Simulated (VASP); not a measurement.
Calculation: PBEsol GGA, VASP's PBE PAW potentials (set 64) (plane waves; VASP).

Gaps are without spin-orbit coupling.

**Question.** Order these relaxed crystals by band gap, smallest first: Al3GaN4, P-43m (215); ZnCl2, I-42d (122); AgI, F-43m (216); SrBrF, P4/nmm (129).

**Answer.** AgI, F-43m (216) (1.20 eV), Al3GaN4, P-43m (215) (3.31 eV), ZnCl2, I-42d (122) (4.04 eV), SrBrF, P4/nmm (129) (5.03 eV)
